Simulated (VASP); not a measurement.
# CsSe4Cl (F-43m) in VASP: a series of runs

The runs below take CsSe4Cl through single point, relaxation of cell and atoms, with LDA.

Program: VASP 6.6.1. These are calculated values, not measurements. Logs are shortened: lines on timing, memory, paths and dates and some standing lists are left out, and cuts for length are marked.

### Step 1. The cell of the first run

The structure is cubic, space group F-43m (No. 216). The conventional cell has a = 9.685 Å, b = 9.685 Å, c = 9.685 Å, α = 90.00°, β = 90.00°, γ = 90.00°. Cs (site symmetry -43m) has 12 Se at 3.96 Å and 6 Cl at 4.84 Å within 5.2 Å. Within 3.3 Å of Cl (site symmetry -43m) lie 4 Se at 2.52 Å. Within 3.3 Å of Se (site symmetry 3m) lie 1 Cl at 2.52 Å and 3 Se at 2.73 Å.

### Step 2. Single point, LDA

INCAR reads:

```
PREC = Accurate
ENCUT = 520
EDIFF = 1E-6
ISMEAR = 1
SIGMA = 0.2
LREAL = F
LASPH = T
NELM = 80
ALGO = Normal
ISIF = 2
LWAVE = F
LCHARG = F
NBANDS = 29
```

KPOINTS reads:

```
Automatic mesh
0
Gamma
  6 6 6
```

POSCAR reads:

```
CsSe4Cl
1.0
    0.0000000000      4.8424808725      4.8424808725
    4.8424808725      0.0000000000      4.8424808725
    4.8424808725      4.8424808725      0.0000000000
Cs Cl Se
1 1 4
Direct
    0.5000000000      0.5000000000      0.5000000000
    0.0000000000      0.0000000000      0.0000000000
    0.1502894414      0.1502894414      0.1502894414
    0.5491316758      0.1502894414      0.1502894414
    0.1502894414      0.1502894414      0.5491316758
    0.1502894414      0.5491316758      0.1502894414
```

Potentials or basis: VASP PAW LDA potentials, release 64 (Cs_sv, Cl, Se).

The run is started by

```console
cat potpaw_LDA.64/Cs_sv/POTCAR potpaw_LDA.64/Cl/POTCAR potpaw_LDA.64/Se/POTCAR > POTCAR
mpirun -np 1 vasp_std > vasp.out
```

OUTCAR:

```text
PREC = Accurate
   ENCUT = 520
   EDIFF = 1E-6
   ISMEAR = 1
   LREAL = F
   LASPH = T
   NELM = 80
   ISIF = 2

 ion  position               nearest neighbor table
   1  0.500  0.500  0.500-
   2  0.000  0.000  0.000-   3 2.52   4 2.52   5 2.52   6 2.52
   3  0.150  0.150  0.150-   2 2.52   4 2.73   5 2.73   6 2.73
   4  0.549  0.150  0.150-   2 2.52   3 2.73   5 2.73   6 2.73
   5  0.150  0.150  0.549-   2 2.52   3 2.73   4 2.73   6 2.73
   6  0.150  0.549  0.150-   2 2.52   3 2.73   4 2.73   5 2.73

  LATTYP: Found a face centered cubic cell.
 ALAT       =     9.6849617450

  Lattice vectors:

 A1 = (   0.0000000000,   4.8424808725,   4.8424808725)
 A2 = (   4.8424808725,   0.0000000000,   4.8424808725)
 A3 = (   4.8424808725,   4.8424808725,   0.0000000000)

Analysis of symmetry for initial positions (statically):
=====================================================================
 Subroutine PRICEL returns:
 Original cell was already a primitive cell.

 Routine SETGRP: Setting up the symmetry group for a
 face centered cubic supercell.

 Subroutine GETGRP returns: Found 24 space group operations
 (whereof 24 operations were pure point group operations)
 out of a pool of 48 trial point group operations.

The static configuration has the point symmetry T_d .

Analysis of symmetry for dynamics (positions and initial velocities):
=====================================================================
 Subroutine PRICEL returns:
 Original cell was already a primitive cell.

 Routine SETGRP: Setting up the symmetry group for a
 face centered cubic supercell.

 Subroutine GETGRP returns: Found 24 space group operations
 (whereof 24 operations were pure point group operations)
 out of a pool of 48 trial point group operations.

The dynamic configuration has the point symmetry T_d .

 Subroutine INISYM returns: Found 24 space group operations
 (whereof 24 operations are pure point group operations),
 and found     1 'primitive' translations

----------------------------------------------------------------------------------------

                                     Primitive cell

  volume of cell :     227.1087

  direct lattice vectors                    reciprocal lattice vectors
     0.000000000  4.842480873  4.842480873    -0.103252860  0.103252860  0.103252860
     4.842480873  0.000000000  4.842480873     0.103252860 -0.103252860  0.103252860
     4.842480873  4.842480873  0.000000000     0.103252860  0.103252860 -0.103252860

  length of vectors
     6.848302125  6.848302125  6.848302125     0.178839200  0.178839200  0.178839200

  position of ions in fractional coordinates (direct lattice)
     0.500000000  0.500000000  0.500000000
     0.000000000  0.000000000  0.000000000
     0.150289441  0.150289441  0.150289441
     0.549131676  0.150289441  0.150289441
     0.150289441  0.150289441  0.549131676
     0.150289441  0.549131676  0.150289441

  ion indices of the primitive-cell ions
   primitive index   ion index
                 1           1
                 2           2
                 3           3
                 4           4
                 5           5
                 6           6

----------------------------------------------------------------------------------------

 KPOINTS: Automatic mesh

Automatic generation of k-mesh.
 Grid dimensions read from file:
 generate k-points for:    6    6    6

 Generating k-lattice:

  Cartesian coordinates                     Fractional coordinates (reciprocal lattice)
    -0.017208810  0.017208810  0.017208810     0.166666667  0.000000000  0.000000000
     0.017208810 -0.017208810  0.017208810     0.000000000  0.166666667  0.000000000
     0.017208810  0.017208810 -0.017208810     0.000000000  0.000000000  0.166666667

  Length of vectors
     0.029806533  0.029806533  0.029806533

  Shift w.r.t. Gamma in fractional coordinates (k-lattice)
     0.000000000  0.000000000  0.000000000

 Subroutine IBZKPT returns following result:
 ===========================================

 Found     16 irreducible k-points:

 Following reciprocal coordinates:
            Coordinates               Weight
  0.000000  0.000000  0.000000      1.000000
  0.166667  0.000000  0.000000      8.000000
  0.333333  0.000000  0.000000      8.000000
  0.500000  0.000000  0.000000      4.000000
  0.166667  0.166667  0.000000      6.000000
  0.333333  0.166667  0.000000     24.000000
[... 8 lines left out ...]
 -0.333333  0.333333  0.166667     24.000000
 -0.333333  0.500000  0.166667     12.000000
   k-points           NKPTS =     16   k-points in BZ     NKDIM =     16   number of bands    NBANDS=     29
   number of dos      NEDOS =    301   number of ions     NIONS =      6
   total plane-waves  NPLWV = 157464
   dimension x,y,z NGX =    54 NGY =   54 NGZ =   54
   dimension x,y,z NGXF=   108 NGYF=  108 NGZF=  108
   ions per type =               1   1   4
   NGX,Y,Z   is equivalent  to a cutoff of  13.11, 13.11, 13.11 a.u.
   NGXF,Y,Z  is equivalent  to a cutoff of  26.22, 26.22, 26.22 a.u.
 SYSTEM =  unknown system
   PREC   = accura    normal or accurate (medium, high low for compatibility)
   ISTART =      0    job   : 0-new  1-cont  2-samecut
   ICHARG =      2    charge: 1-file 2-atom 10-const
   ISPIN  =      1    spin polarized calculation?
   LNONCOLLINEAR =      F non collinear calculations
   LSORBIT =      F    spin-orbit coupling
   LASPH  =      T    aspherical Exc in radial PAW
   ENCUT  =  520.0 eV  38.22 Ry    6.18 a.u.  12.73 12.73 12.73*2*pi/ulx,y,z
   NELM   =     80;   NELMIN=  2; NELMDL= -5     # of ELM steps
   EDIFF  = 0.1E-05   stopping-criterion for ELM
   LREAL  =      F    real-space projection
   EDIFFG = 0.1E-04   stopping-criterion for IOM
   NSW    =      0    number of steps for IOM
   IBRION =     -1    ionic relax: 0-MD 1-quasi-New 2-CG
   NFREE  =      0    steps in history (QN), initial steepest desc. (CG)
   ISIF   =      2    stress and relaxation
   ISYM   =      2    0-nonsym 1-usesym 2-fastsym
   POTIM  = 0.5000    time-step for ionic-motion
   TEBEG  =    0.0;   TEEND  =   0.0 temperature during run
   PSTRESS=    0.0 pullay stress
   NELECT =      40.0000    total number of electrons
   NUPDOWN=      -1.0000    fix difference up-down
   EMIN   =  10.00;   EMAX   =-10.00  energy-range for DOS
   EFERMI =   0.00;   METHOD = LEGACY
   ISMEAR =     1;   SIGMA  =   0.20  broadening in eV -4-tet -1-fermi 0-gaus
   EFERMI_NEDOS =   21; number of points for ismear=-14 and -15
   IALGO  =     38    algorithm
   IMIX   =      4    mixing-type and parameters
     AMIX     =   0.40;   BMIX     =  1.00
     AMIX_MAG =   1.60;   BMIX_MAG =  1.00
  volume/ion in A,a.u.               =      37.85       255.43
  Fermi-wavevector in a.u.,A,eV,Ry     =   0.917664  1.734133 11.457558  0.842107
  Thomas-Fermi vector in A             =   2.042658
   LORBIT       =      0    0 simple, 1 ext, 2 COOP (PROOUT), +10 PAW based schemes
   GGA     = CA    functional components
   LHFCALC =     F    Hartree Fock is set to
   AEXX    =    0.0000 exact exchange contribution
   IVDW    =     0    specifies the selected vdW correction
   LEPSILON=     F    determine dielectric tensor
   LRPA    =     F    only Hartree local field effects (RPA)
 non-spin polarized calculation
 Methfessel and Paxton  Order N= 1 SIGMA  =   0.20
  energy-cutoff  :      520.00
  volume of cell :      227.11
 maximum number of plane-waves:      6183
 NGX is ok and might be reduce to    54
   NGX = 25   NGY = 25   NGZ = 25

 number of electron      40.0000000 magnetization

 Free energy of the ion-electron system (eV)
  ---------------------------------------------------
  ext. energy  EPLUGINS =         0.00000000
  ---------------------------------------------------
  free energy    TOTEN  =       -19.28546147 eV

  energy without entropy =      -19.27468994  energy(sigma->0) =      -19.28187096

 E-fermi :   1.3136     XC(G=0):  -7.6412

 val. band max:        1.3120973636   @ k =   0.5000   0.3333   0.0000
 cond. band min:       1.3259587582   @ k =   0.3333   0.3333   0.0000
 fundamental gap:      0.0138613946
 Fermi energy:         1.3136476577

 k-point     1 :       0.0000    0.0000    0.0000
  band No.  band energies     occupation
      1     -20.4630      2.00000
      2     -15.9166      2.00000
      3     -13.3259      2.00000
      4     -11.2351      2.00000
      5     -11.2351      2.00000
      6     -11.2351      2.00000
[... 21 lines left out ...]
     28       6.0902      0.00000
     29       6.5630      0.00000

 k-point     2 :       0.1667    0.0000    0.0000
  band No.  band energies     occupation
      1     -20.4627      2.00000
      2     -15.8965      2.00000
      3     -13.4337      2.00000
      4     -11.2389      2.00000
      5     -11.2389      2.00000
      6     -11.0981      2.00000
[... 21 lines left out ...]
     28       6.0957      0.00000
     29       6.6979      0.00000

 k-point     3 :       0.3333    0.0000    0.0000
  band No.  band energies     occupation
      1     -20.4622      2.00000
      2     -15.8539      2.00000
      3     -13.6263      2.00000
      4     -11.2466      2.00000
      5     -11.2466      2.00000
      6     -10.8436      2.00000
[... 21 lines left out ...]
     28       6.2139      0.00000
     29       6.7162      0.00000

 k-point     4 :       0.5000    0.0000    0.0000
  band No.  band energies     occupation
      1     -20.4619      2.00000
      2     -15.8311      2.00000
      3     -13.7149      2.00000
      4     -11.2504      2.00000
      5     -11.2504      2.00000
      6     -10.7219      2.00000
[... 21 lines left out ...]
     28       6.4178      0.00000
     29       6.5238      0.00000

 k-point     5 :       0.1667    0.1667    0.0000
  band No.  band energies     occupation
      1     -20.4626      2.00000
      2     -15.8896      2.00000
      3     -13.4676      2.00000
      4     -11.2441      2.00000
      5     -11.2441      2.00000
      6     -11.0459      2.00000
[... 21 lines left out ...]
     28       5.9751      0.00000
     29       6.6080      0.00000
[... 254 lines left out ...]
     28       5.9311      0.00000
     29       6.0752      0.00000

 k-point    14 :       0.5000    0.3333    0.1667
  band No.  band energies     occupation
      1     -20.4618      2.00000
      2     -15.8227      2.00000
      3     -13.7444      2.00000
      4     -11.2629      2.00000
      5     -11.2561      2.00000
      6     -10.6617      2.00000
[... 21 lines left out ...]
     28       6.3135      0.00000
     29       6.5468      0.00000

 k-point    15 :      -0.3333    0.3333    0.1667
  band No.  band energies     occupation
      1     -20.4616      2.00000
      2     -15.8064      2.00000
      3     -13.8012      2.00000
      4     -11.2665      2.00000
      5     -11.2588      2.00000
      6     -10.5793      2.00000
[... 21 lines left out ...]
     28       6.5234      0.00000
     29       6.5693      0.00000

 k-point    16 :      -0.3333    0.5000    0.1667
  band No.  band energies     occupation
      1     -20.4615      2.00000
      2     -15.7978      2.00000
      3     -13.8294      2.00000
      4     -11.2710      2.00000
      5     -11.2635      2.00000
      6     -10.5299      2.00000
[... 21 lines left out ...]
     28       6.3398      0.00000
     29       6.6215      0.00000

------------------------ aborting loop because EDIFF is reached ----------------------------------------

  FORCE on cell =-STRESS in cart. coord.  units (eV):
  Direction    XX          YY          ZZ          XY          YZ          ZX
  --------------------------------------------------------------------------------------
  -------------------------------------------------------------------------------------
  Total        0.0938740      0.0938740      0.0938740     -0.0000000      0.0000000      0.0000000
  in kB        0.6622501      0.6622501      0.6622501     -0.0000000      0.0000000      0.0000000
  external PRESSURE =       0.6622501 kB  Pullay stress =       0.0000000 kB

 VOLUME and BASIS-vectors are now :
 -----------------------------------------------------------------------------
  energy-cutoff  :      520.00
  volume of cell :      227.11
      direct lattice vectors                 reciprocal lattice vectors
     0.000000000  4.842480873  4.842480873    -0.103252860  0.103252860  0.103252860
     4.842480873  0.000000000  4.842480873     0.103252860 -0.103252860  0.103252860
     4.842480873  4.842480873  0.000000000     0.103252860  0.103252860 -0.103252860

 POSITION                                       TOTAL-FORCE (eV/Angst)
 -----------------------------------------------------------------------------------
      4.84248      4.84248      4.84248        -0.000000     -0.000000     -0.000000
      0.00000      0.00000      0.00000        -0.000000     -0.000000      0.000000
      1.45555      1.45555      1.45555        -0.008907     -0.008907     -0.008907
      1.45555      3.38693      3.38693        -0.008907      0.008907      0.008907
      3.38693      3.38693      1.45555         0.008907      0.008907     -0.008907
      3.38693      1.45555      3.38693         0.008907     -0.008907      0.008907
 -----------------------------------------------------------------------------------
    total drift:                               -0.000000     -0.000000     -0.000000

  FREE ENERGIE OF THE ION-ELECTRON SYSTEM (eV)
  ---------------------------------------------------
  free  energy   TOTEN  =       -19.2854614703 eV

  energy  without entropy=      -19.2746899385  energy(sigma->0) =      -19.28187096
```

Run time: 2 min. Hardware: 1 thread of Intel Xeon Platinum 8488C (Sapphire Rapids), shared host; peak memory 0.36 GiB.

Results:

| Property | Result |
| --- | --- |
| Free energy | -19.2855 eV |
| Pressure | 0.1 GPa |
| Largest force | 0.015 eV/Å |
| Band gap on the k mesh | zero (bands 20 and 21 overlap by 0.30 eV) |

Forces on the atoms (eV/Å):
```
Cs   0.000  0.000  0.000
Cl   0.000  0.000  0.000
Se  -0.009 -0.009 -0.009
Se  -0.009  0.009  0.009
Se   0.009  0.009 -0.009
Se   0.009 -0.009  0.009
```

Levels at points of the mesh, in eV from the Fermi level:
```tsv
k point	band 18	band 19	band 20	band 21	band 22	band 23
(0.00, 0.00, 0.00)	-2.26	0.28	0.28	0.28	1.02	1.02
(0.50, 0.00, 0.00)	-2.67	-0.31	-0.31	0.29	0.96	1.50
(0.50, 0.50, 0.00)	-1.69	-0.78	-0.03	-0.03	0.28	1.96
```

Caveat: spin-orbit coupling is left out, which moves the levels of the heavy elements.

[end of part 1 of 2]
